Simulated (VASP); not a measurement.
These are PBEsol GGA, VASP's PBE PAW potentials (set 64) (plane waves; VASP) values and carry that method's errors. For the alloy's cell: Settings: 400 eV cut-off, 4×4×4 Γ-centred mesh, tetrahedra with Blöchl corrections, potentials Ga_d Sb Al.

```json
[
 {"end member": "AlSb (zinc blende)", "E (eV/atom)": "-4.4335", "V (Å³/atom)": "29.34", "gap (eV)": "1.13 (indirect; 1.45 direct at Γ)"},
 {"end member": "GaSb (zinc blende)", "E (eV/atom)": "-4.0769", "V (Å³/atom)": "28.50", "gap (eV)": "0.02 (direct at Γ)"}
]
```

An ordered cell with a fraction 0.75 of the second end member relaxes to

```xyz
8
Lattice="6.1226 0.0000 0.0000 0.0000 6.1226 0.0000 0.0000 0.0000 6.1226" Properties=species:S:1:pos:R:3 pbc="T T T"
Ga     0.0000     0.0000     0.0000
Ga     3.0613     3.0613     0.0000
Ga     3.0613     0.0000     3.0613
Sb     1.5358     1.5255     1.5255
Sb     4.5868     4.5971     1.5255
Sb     4.5868     1.5255     4.5971
Sb     1.5358     4.5971     4.5971
Al     0.0000     3.0613     3.0613
```

Unless said otherwise, spin-orbit coupling is left out, though it shifts the bands of the heavy elements here.

Question: Estimate the deviation from a linear volume and the gap.

Answer: The volume of 28.69 Å³/atom lies -0.1 % from the linear mean. The gap is 0.29 eV, direct at Γ. It lies close to the linear mean of the smallest gaps, 0.30 eV, but that mean mixes AlSb's indirect gap with GaSb's direct one, so this doesn't show that bowing is absent: the direct gap lies below the line between the end members' direct gaps.
